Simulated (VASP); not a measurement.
Computed with PBE GGA, VASP's PBE PAW potentials (set 64) (plane waves; VASP).

A VASP calculation is set up with these files.

INCAR:
```
SYSTEM  =  GaN(110) slab
PREC  =  Normal; ENCUT  =  450; LREAL  =  Auto
LASPH  =  T
EDIFF  =  1E-5; NELM  =  100; NELMIN  =  4
ALGO  =  Normal; LMAXMIX  =  4
ISMEAR  =  0; SIGMA  =  0.05
GGA  =  PE
IBRION  =  2; NSW  =  120; ISIF  =  2
EDIFFG  =  -0.03
LWAVE  =  T; LCHARG  =  F
DIPOL  =  0.5 0.5 0.5
LDIPOL  =  T; IDIPOL  =  3
```

File POSCAR:
```
GaN(110) slab
1
    5.5766060597     0.0000000000     0.0000000000
   -0.0000000000     5.2405982405     0.0000000000
    0.0000000000     0.0000000000    29.6278915715
Ga N
18 18
Direct
  0.1528242389   0.0111633102   0.2845791298
  0.8471757611   0.5111633102   0.2845791298
  0.6693786233   0.9984038566   0.3359964009
  0.3306213767   0.4984038566   0.3359964009
  0.1648739022   0.0014412552   0.3912909758
  0.8351260978   0.5014412552   0.3912909758
  0.6672522245   0.9997102786   0.4455979846
  0.3327477755   0.4997102786   0.4455979846
  0.1662546215   0.0003528074   0.5000000000
  0.8337453785   0.5003528074   0.5000000000
  0.6672522245   0.9997102786   0.5544020154
  0.3327477755   0.4997102786   0.5544020154
  0.1648739022   0.0014412552   0.6087090242
  0.8351260978   0.5014412552   0.6087090242
  0.6693786233   0.9984038566   0.6640035991
  0.3306213767   0.4984038566   0.6640035991
  0.1528242389   0.0111633102   0.7154208702
  0.8471757611   0.5111633102   0.7154208702
  0.1630320053   0.3684444961   0.2819845733
  0.8369679947   0.8684444961   0.2819845733
  0.6628605433   0.3748859412   0.3364127602
  0.3371394567   0.8748859412   0.3364127602
  0.1666920773   0.3769923599   0.3917947045
  0.8333079227   0.8769923599   0.3917947045
  0.6663998739   0.3768535974   0.4456052889
  0.3336001261   0.8768535974   0.4456052889
  0.1667317644   0.3768570024   0.5000000000
  0.8332682356   0.8768570024   0.5000000000
  0.6663998739   0.3768535974   0.5543947111
  0.3336001261   0.8768535974   0.5543947111
  0.1666920773   0.3769923599   0.6082052955
  0.8333079227   0.8769923599   0.6082052955
  0.6628605433   0.3748859412   0.6635872398
  0.3371394567   0.8748859412   0.6635872398
  0.1630320053   0.3684444961   0.7180154267
  0.8369679947   0.8684444961   0.7180154267
```

**KPOINTS**
```
Automatic mesh
0
Gamma
4 4 1
0 0 0
```

POTCAR, in this order: Ga_d N (PBE.64 set). Program: vasp_std.

### Question
What will the output report for the number of irreducible k-points (NKPTS), largest plane-wave count, number of space-group operations, FFT grid (NGX, NGY, NGZ)?

### Answer

The number of irreducible k-points (NKPTS) is 9. The largest plane-wave count is 18838 and the number of space-group operations is 4. The FFT grid (NGX, NGY, NGZ) is 30 × 28 × 160.

The cell is a thin slab with vacuum, built from GaN (wurtzite): (110) face.
